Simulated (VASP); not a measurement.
Method: revPBE GGA, VASP's PBE PAW potentials (set 64) (plane waves; VASP).

VASP input:

File KPOINTS:
```
k-points along high-symmetry lines
15
Line-mode
Reciprocal
  0.000000   0.000000   0.000000 ! GAMMA
  0.500000   0.000000   0.500000 ! X

  0.500000   0.000000   0.500000 ! X
  0.625000   0.250000   0.625000 ! U

  0.375000   0.375000   0.750000 ! K
  0.000000   0.000000   0.000000 ! GAMMA

  0.000000   0.000000   0.000000 ! GAMMA
  0.500000   0.500000   0.500000 ! L

  0.500000   0.500000   0.500000 ! L
  0.500000   0.250000   0.750000 ! W

  0.500000   0.250000   0.750000 ! W
  0.500000   0.000000   0.500000 ! X
```

**POSCAR**
```
EuO
1
    0.0000000000     2.5100718439     2.5100718439
    2.5100718439     0.0000000000     2.5100718439
    2.5100718439     2.5100718439     0.0000000000
Eu O
1 1
Direct
  0.0000000000   0.0000000000   0.0000000000
  0.5000000000   0.5000000000   0.5000000000
```

INCAR:
```
ISMEAR  =  0   # Gaussian
SIGMA  =  0.05
SYSTEM  =  EuO
ENCUT  =  520   # plane-wave cut-off (eV)
ICHARG  =  11   # fixed density
LWAVE  =  F
PREC  =  Accurate
LCHARG  =  F
NELM  =  100   # most electronic steps
LASPH  =  T   # aspherical one-centre terms
LMAXMIX  =  6   # l cut-off of mixed one-centre charges
LORBIT  =  11   # lm-projected
ALGO  =  Normal   # blocked Davidson
LREAL  =  F   # projection in real space or not
GGA  =  RE   # revPBE
EDIFF  =  1E-7   # SCF stop (eV)
```

POTCAR, in this order: Eu_2 O (PBE.64 set). Program: vasp_std. Read from the step before: CHGCAR.

The resulting files:

### OSZICAR
```
       N       E                     dE             d eps       ncg     rms          rms(c)
DAV:   1     0.865714146519E+02    0.86571E+02   -0.63162E+03  2060   0.121E+03
DAV:   2    -0.153483825052E+01   -0.88106E+02   -0.83470E+02  2790   0.320E+02
DAV:   3    -0.106816097553E+02   -0.91468E+01   -0.79557E+01  3222   0.899E+01
DAV:   4    -0.108931364111E+02   -0.21153E+00   -0.21035E+00  3096   0.112E+01
DAV:   5    -0.108956950220E+02   -0.25586E-02   -0.25560E-02  2919   0.935E-01
DAV:   6    -0.108957303673E+02   -0.35345E-04   -0.35336E-04  2810   0.944E-02
DAV:   7    -0.108957310924E+02   -0.72510E-06   -0.72508E-06  3070   0.135E-02
DAV:   8    -0.108957311046E+02   -0.12228E-07   -0.12240E-07  2236   0.146E-03
   1 F= -.10895731E+02 E0= -.10895731E+02  d E =-.118268E-17
```

File OUTCAR:
```
 val. band max:        1.5177462910   @ k =   0.5000   0.0000   0.5000

 cond. band min:       4.3747309043   @ k =   0.5000   0.0000   0.5000



 k-point     1 :       0.0000    0.0000    0.0000
  band No.  band energies     occupation
      1     -13.8731      2.00000
      2     -12.9960      2.00000
      3     -12.9960      2.00000
      4     -12.9960      2.00000
      5       1.4882      2.00000
      6       1.4883      2.00000
      7       1.4883      2.00000
      8       5.9088      0.00000
      9       7.5520      0.00000
     10       7.5520      0.00000
     11       7.5520      0.00000

 k-point     2 :       0.0357    0.0000    0.0357
  band No.  band energies     occupation
      1     -13.9636      2.00000
      2     -13.0024      2.00000
      3     -13.0024      2.00000
      4     -12.9031      2.00000
      5       1.3818      2.00000
      6       1.4809      2.00000
      7       1.4809      2.00000
      8       6.0010      0.00000
      9       7.4791      0.00000
     10       7.6172      0.00000
     11       7.6172      0.00000

 k-point     3 :       0.0714    0.0000    0.0714
  band No.  band energies     occupation
      1     -14.1592      2.00000
      2     -13.0212      2.00000
      3     -13.0212      2.00000
      4     -12.7033      2.00000
      5       1.1074      2.00000
      6       1.4611      2.00000
      7       1.4611      2.00000
      8       6.2398      0.00000
      9       7.2765      0.00000
     10       7.8089      0.00000
     11       7.8089      0.00000

 k-point     4 :       0.1071    0.0000    0.1071
  band No.  band energies     occupation
      1     -14.3744      2.00000
      2     -13.0514      2.00000
      3     -13.0514      2.00000
      4     -12.4896      2.00000
      5       0.7591      2.00000
      6       1.4343      2.00000
      7       1.4343      2.00000
      8       6.5547      0.00000
      9       6.9820      0.00000
     10       8.1170      0.00000
...
```

The 4f electrons are frozen in the core of the lanthanide potential, so 4f levels, which can set the real gap, and their magnetism are missing. The density is held fixed in this step, so its total energy and stress have no physical meaning.

The compound is EuO in the rock salt structure. It was relaxed first, which changed the volume by -7 %.
